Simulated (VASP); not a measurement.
Method: LDA (Ceperley-Alder, Perdew-Zunger), VASP's LDA PAW potentials (set 64) (plane waves; VASP).

VASP ran on this input.

File KPOINTS:
```
Regular mesh
0
gamma
 3 3 3
```

POSCAR:
```
CsSnBr3
1
    5.8390100000     0.0000000000     0.0000000000
    0.0000000000     5.8390100000     0.0000000000
    0.0000000000     0.0000000000     5.8390100000
Cs Sn Br
1 1 3
Direct
  0.0000000000   0.0000000000   0.0000000000
  0.5000000000   0.5000000000   0.5000000000
  0.5000000000   0.0000000000   0.5000000000
  0.0000000000   0.5000000000   0.5000000000
  0.5000000000   0.5000000000   0.0000000000
```

### INCAR
```
LREAL  =  F
LASPH  =  T
LCHARG  =  F
ALGO  =  Normal
SIGMA  =  0.01   # width (eV)
ISMEAR  =  0
SYSTEM  =  CsSnBr3
NELM  =  100
PREC  =  Accurate
ENCUT  =  300   # plane-wave cut-off (eV)
LMAXMIX  =  4   # l cut-off of mixed one-centre charges
ISIF  =  2   # forces and stress, cell fixed
LWAVE  =  F
EDIFF  =  1E-6
```

POTCAR, in this order: Cs_sv Sn_d Br (LDA.64 set). Program: vasp_std.

Question: What will the output report for the number of irreducible k-points (NKPTS), largest plane-wave count, number of space-group operations, FFT grid (NGX, NGY, NGZ)?

Answer: 
```json
{
 "number of irreducible k-points (NKPTS)": "4",
 "largest_plane_wave_count": "2373",
 "number_of_space_group_operations": "48",
 "FFT grid (NGX, NGY, NGZ)": "36 × 36 × 36"
}
```

The structure comes from a computed database's CsSnBr3 entry (Pm-3m); how it stands against other phases isn't given here. The cell was not relaxed at this level. The run is one of a series of settings (GGA removed, POTCAR Cs_sv Sn_d Br (LDA.64 set) against the base run), some of them coarse on purpose.
